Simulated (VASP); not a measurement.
# NiGe2O3 (Amm2) in VASP: relaxation of cell and atoms with PBE

Aim: the relaxation of cell and atoms of NiGe2O3 with PBE.

Program: VASP 6.6.1. These are calculated values, not measurements. Logs are shortened: lines on timing, memory, paths and dates and some standing lists are left out, and cuts for length are marked.

## (1) The structure

It takes space group Amm2 (No. 38, orthorhombic). Conventional cell: a = 3.177 Å, b = 6.648 Å, c = 7.162 Å, α = 90.00°, β = 90.00°, γ = 90.00°. Around Ni (site symmetry mm2) lie 3 Ge at 2.18 to 2.29 Å. Around Ge (site symmetry mm2) lie 4 O at 2.03 Å and 2 Ni at 2.18 Å. Ge (site symmetry mm2) has 5 O at 2.05 to 2.11 Å and 1 Ni at 2.29 Å as nearest neighbours. Around O (site symmetry mm2) lie 3 Ge at 2.03 to 2.11 Å. Around O (site symmetry m) lie 3 Ge at 2.03 to 2.05 Å.

The cell was built by a generator and needn't be a form met in nature.

## (2) Relaxation of cell and atoms, PBE, collinear spin, ferromagnetic start

INCAR

```
SYSTEM = NiGe2O3
PREC     = Normal         ! precision mode
ENCUT    = 520            ! plane-wave cutoff, eV
EDIFF    = 1E-4           ! SCF threshold, eV
ISMEAR   = 0              ! smearing method
SIGMA    = 0.15           ! smearing width, eV
LREAL    = .False.        ! projectors in reciprocal space
LASPH    = .True.         ! aspherical terms in the spheres
NELM     = 60             ! most SCF steps
ALGO     = Fast           ! electronic algorithm
ISIF     = 3              ! what is computed and relaxed
LWAVE    = .False.        ! write WAVECAR
LCHARG   = .False.        ! write CHGCAR
ISPIN    = 2              ! spin polarisation
MAGMOM   = 1 0 0 0 0 0    ! initial moments
LORBIT   = 11             ! projections on sites
LMAXMIX  = 4              ! l up to which the mixer works
GGA      = PE             ! functional
IBRION   = 2              ! ionic algorithm
NSW      = 24             ! ionic steps
EDIFFG   = -0.08          ! ionic threshold
```

KPOINTS

```
Automatic mesh
0
Gamma
  4 3 3
  0 0 0
```

POSCAR

```
NiGe2O3
1.0
    3.1769215500      0.0000000000      0.0000000000
    0.0000000000      3.3242422500      3.5808159600
    0.0000000000     -3.3242422500      3.5808159600
Ni Ge O
1 2 3
Direct
    0.5000000000      0.8072559800      0.8072559800
    0.0000000000      0.0163930000      0.0163930000
    0.5000000000      0.4879590000      0.4879590000
    0.5000000000      0.1938879900      0.1938879900
    0.0000000000      0.3021770100      0.6923279800
    0.0000000000      0.6923279800      0.3021770100
```

Potentials or basis: VASP PAW PBE potentials, release 64 (Ni, Ge_d, O).

Launch:

```console
> cat potpaw_PBE.64/Ni/POTCAR potpaw_PBE.64/Ge_d/POTCAR potpaw_PBE.64/O/POTCAR > POTCAR
> mpirun -np 1 vasp_std > vasp.out
```

OUTCAR:

```text
SYSTEM = NiGe2O3
   PREC = Normal
   ENCUT = 520
   EDIFF = 1E-4
   ISMEAR = 0
   LREAL = .False.
   LASPH = .True.
   NELM = 60
   ISIF = 3
   ISPIN = 2
   LORBIT = 11
   GGA = PE
   IBRION = 2
   NSW = 24
   EDIFFG = -0.08

 ion  position               nearest neighbor table
   1  0.500  0.807  0.807-   2 2.18   2 2.18   3 2.29
   2  0.000  0.016  0.016-   5 2.03   6 2.03   4 2.03   4 2.03   1 2.18   1 2.18
   3  0.500  0.488  0.488-   5 2.05   6 2.05   5 2.05   6 2.05   4 2.11   1 2.29
   4  0.500  0.194  0.194-   2 2.03   2 2.03   3 2.11
   5  0.000  0.302  0.692-   2 2.03   3 2.05   3 2.05
   6  0.000  0.692  0.302-   2 2.03   3 2.05   3 2.05

  LATTYP: Found a base centered orthorhombic cell.
 ALAT       =     6.6484845000
 B/A-ratio  =     1.0771826151
 C/A-ratio  =     0.4778414615

  Lattice vectors:

 A1 = (   0.0000000000,   3.3242422500,  -3.5808159600)
 A2 = (   0.0000000000,   3.3242422500,   3.5808159600)
 A3 = (   3.1769215500,   0.0000000000,   0.0000000000)

Analysis of symmetry for initial positions (statically):
=====================================================================
 Subroutine PRICEL returns:
 Original cell was already a primitive cell.

 Routine SETGRP: Setting up the symmetry group for a
 base centered orthorhombic supercell.

 Subroutine GETGRP returns: Found  4 space group operations
 (whereof  4 operations were pure point group operations)
 out of a pool of  8 trial point group operations.

The static configuration has the point symmetry C_2v.

Analysis of symmetry for dynamics (positions and initial velocities):
=====================================================================
 Subroutine PRICEL returns:
 Original cell was already a primitive cell.

 Routine SETGRP: Setting up the symmetry group for a
 base centered orthorhombic supercell.

 Subroutine GETGRP returns: Found  4 space group operations
 (whereof  4 operations were pure point group operations)
 out of a pool of  8 trial point group operations.

The dynamic configuration has the point symmetry C_2v.

Analysis of structural, dynamic, and magnetic symmetry:
=====================================================================
 Subroutine PRICEL returns:
 Original cell was already a primitive cell.

 Routine SETGRP: Setting up the symmetry group for a
 base centered orthorhombic supercell.

 Subroutine GETGRP returns: Found  4 space group operations
 (whereof  4 operations were pure point group operations)
 out of a pool of  8 trial point group operations.
[... 129 lines left out ...]
 RMM-DIIS sequential band-by-band and
 Gauss-broadening in eV      SIGMA  =   0.15
  energy-cutoff  :      520.00
  volume of cell :       75.63
 maximum number of plane-waves:      2046
   NGX = 11   NGY = 19   NGZ = 19

--------------------------------------- Ionic step        1  -------------------------------------------

 number of electron      56.0000180 magnetization       0.0634441

 Free energy of the ion-electron system (eV)
  ---------------------------------------------------
  ext. energy  EPLUGINS =         0.00000000
  ---------------------------------------------------
  free energy    TOTEN  =       -32.86389340 eV

  energy without entropy =      -32.82521360  energy(sigma->0) =      -32.84455350

------------------------ aborting loop because EDIFF is reached ----------------------------------------

  FORCE on cell =-STRESS in cart. coord.  units (eV):
  Direction    XX          YY          ZZ          XY          YZ          ZX
  --------------------------------------------------------------------------------------
  -------------------------------------------------------------------------------------
  Total       -3.7639482     -0.8724180      1.4837027      0.0000000      0.0000000      0.0000000
  in kB      -79.7339113    -18.4809403     31.4301403      0.0000000      0.0000000      0.0000000
  external PRESSURE =     -22.2615704 kB  Pullay stress =       0.0000000 kB
[... 101 lines left out ...]
  FREE ENERGIE OF THE ION-ELECTRON SYSTEM (eV)
  ---------------------------------------------------
  free  energy   TOTEN  =       -33.4203426325 eV

  energy  without entropy=      -33.3886729945  energy(sigma->0) =      -33.40450781

[... ionic steps 4 to 14 ...]

--------------------------------------- Ionic step       15  -------------------------------------------

 number of electron      56.0000135 magnetization       0.0000114

------------------------ aborting loop because EDIFF is reached ----------------------------------------
[... 77 lines left out ...]
 number of electron      56.0000150 magnetization       0.0000023

 number of electron      56.0000150 magnetization      -0.0000047

 Free energy of the ion-electron system (eV)
  ---------------------------------------------------
  ext. energy  EPLUGINS =         0.00000000
  ---------------------------------------------------
  free energy    TOTEN  =       -33.91538680 eV

  energy without entropy =      -33.88890679  energy(sigma->0) =      -33.90214679

 E-fermi :   5.8275     XC(G=0): -10.9931

 val. band max:        5.8071572594   @ k =   0.0000   0.3333  -0.0000
 cond. band min:       5.8609289383   @ k =   0.5000   0.0000   0.0000
 fundamental gap:      0.0537716789
 Fermi energy:         5.8275353188

 spin component 1

 k-point     1 :       0.0000    0.0000    0.0000
  band No.  band energies     occupation
      1     -20.3170      1.00000
      2     -20.0435      1.00000
      3     -20.0417      1.00000
      4     -20.0384      1.00000
      5     -20.0085      1.00000
      6     -19.7767      1.00000
[... 433 lines left out ...]
     33      10.5724      0.00000
     34      12.2270      0.00000
 Fermi energy:         5.8275353188

 spin component 2

 k-point     1 :       0.0000    0.0000    0.0000
  band No.  band energies     occupation
      1     -20.3170      1.00000
      2     -20.0435      1.00000
      3     -20.0417      1.00000
      4     -20.0384      1.00000
      5     -20.0085      1.00000
      6     -19.7767      1.00000
[... 466 lines left out ...]
  FREE ENERGIE OF THE ION-ELECTRON SYSTEM (eV)
  ---------------------------------------------------
  free  energy   TOTEN  =       -33.9153867969 eV

  energy  without entropy=      -33.8889067891  energy(sigma->0) =      -33.90214679

 reached required accuracy - stopping structural energy minimisation

 total charge

# of ion       s       p       d       tot
------------------------------------------
    1        0.386   0.259   8.582   9.228
    2        1.146   0.948  10.172  12.265
    3        0.979   1.110  10.353  12.442
    4        1.574   3.462   0.000   5.036
    5        1.591   3.399   0.000   4.991
    6        1.591   3.399   0.000   4.991
--------------------------------------------------
tot          7.268  12.578  29.107  48.953

 magnetization (x)

# of ion       s       p       d       tot
------------------------------------------
    1        0.000  -0.000  -0.000  -0.000
    2       -0.000  -0.000   0.000  -0.000
    3        0.000  -0.000  -0.000  -0.000
    4       -0.000   0.000   0.000   0.000
    5       -0.000  -0.000   0.000  -0.000
    6       -0.000  -0.000   0.000  -0.000
--------------------------------------------------
tot         -0.000  -0.000  -0.000  -0.000
```

CONTCAR:

```text
NiGe2O3
   1.00000000000000
     2.8337069918430871    0.0000000000000000    0.0000000000000000
     0.0000000000000000    3.5270506910165320    3.7824125482708588
     0.0000000000000000   -3.5270506910165320    3.7824125482708588
  Ni              Ge              O
     1     2     3
Direct
     0.5000000000000000    0.7911221233036912    0.7911221233036912
     0.0000000000000000    0.0277081216922303    0.0277081216922303
     0.5000000000000000    0.4592585904123835    0.4592585904123835
     0.5000000000000000    0.2092419015060996    0.2092419015060996
     0.0000000000000000    0.3311909095542150    0.6814793135313815
     0.0000000000000000    0.6814793135313815    0.3311909095542150

  0.00000000E+00  0.00000000E+00  0.00000000E+00
  0.00000000E+00  0.00000000E+00  0.00000000E+00
  0.00000000E+00  0.00000000E+00  0.00000000E+00
  0.00000000E+00  0.00000000E+00  0.00000000E+00
  0.00000000E+00  0.00000000E+00  0.00000000E+00
  0.00000000E+00  0.00000000E+00  0.00000000E+00
```

Wall time 5.8 min (1 thread of Intel Xeon Platinum 8488C (Sapphire Rapids), shared host); peak memory 0.19 GiB.

What came out:

```yaml
Free_energy: -33.9154 eV
Relaxed_volume: 12.60 Å³/atom
Relaxed_cell: a = 2.834 Å, b = 5.172 Å, c = 5.172 Å, α = 86.00°, β = 90.00°, γ = 90.00°
Space_group_after_relaxing_to_0.05_Å: Amm2 (No. 38)
Energy_gained_by_relaxing: 175.2 meV/atom
Ionic_steps: 17
Pressure_after_relaxing: 0.3 GPa
Largest_force_after_relaxing: 0.052 eV/Å
Band_gap_on_the_k_mesh: none (metal or under the smearing width)
Net_moment: 0.00 μB per cell
Valence_electrons_inside_the_program's_atomic_spheres: Ni 9.23; Ge 12.27, 12.44; O 5.04, 4.99
```

Forces in eV/Å, atoms in the order of the input:
```
Ni   0.000  0.000 -0.015
Ge   0.000  0.000 -0.052
Ge   0.000  0.000 -0.033
O    0.000  0.000  0.013
O    0.000 -0.027  0.044
O    0.000  0.027  0.044
```

The path:
| step | energy change (eV) | largest force (eV/Å) | pressure (GPa) | volume (Å³) |
| --- | --- | --- | --- | --- |
| 1 | 0.0000 | 2.9448 | -2.23 | 75.63 |
| 2 | -0.5483 | 1.4197 | 0.06 | 73.70 |
| 3 | -0.5564 | 1.5552 | 1.16 | 73.45 |
| 4 | -0.8733 | 1.3665 | 1.24 | 73.46 |
| 5 | -0.9171 | 1.3484 | 1.88 | 73.40 |
| 6 | -1.0006 | 0.5114 | -1.64 | 75.09 |
| 7 | -1.0039 | 0.3795 | -0.41 | 74.81 |
| 8 | -1.0039 | 0.3946 | -1.16 | 74.85 |
| 9 | -1.0309 | 0.2804 | 0.45 | 74.31 |
| 10 | -1.0309 | 0.2821 | 2.34 | 74.15 |
| 11 | -1.0453 | 0.1938 | 0.78 | 75.16 |
| 12 | -1.0457 | 0.2734 | -0.11 | 75.51 |
| 13 | -1.0458 | 0.2258 | 0.94 | 75.28 |
| 14 | -1.0459 | 0.2418 | 0.56 | 75.40 |
| 15 | -1.0507 | 0.1194 | -0.57 | 75.73 |
| 16 | -1.0507 | 0.1260 | -0.19 | 75.73 |
| 17 | -1.0515 | 0.0523 | 0.30 | 75.61 |

Final structure:
```xyz
6
Lattice="2.8337 0.0000 0.0000 0.0000 3.5271 3.7824 0.0000 -3.5271 3.7824" Properties=species:S:1:pos:R:3 pbc="T T T"
Ni    1.4169    0.0000    5.9847
Ge    0.0000    0.0000    0.2096
Ge    1.4169    0.0000    3.4742
O     1.4169    0.0000    1.5829
O     0.0000   -1.2355    3.8303
O     0.0000    1.2355    3.8303
```

Caveat: the k mesh is coarse (spacing up to 0.49 Å⁻¹), so the values aren't converged; semilocal functionals often make such compounds metallic where correlation or magnetic order opens a gap, which also shifts bond lengths; the relaxation stopped at a loose force limit of 0.08 eV/Å, so its end isn't a converged minimum.
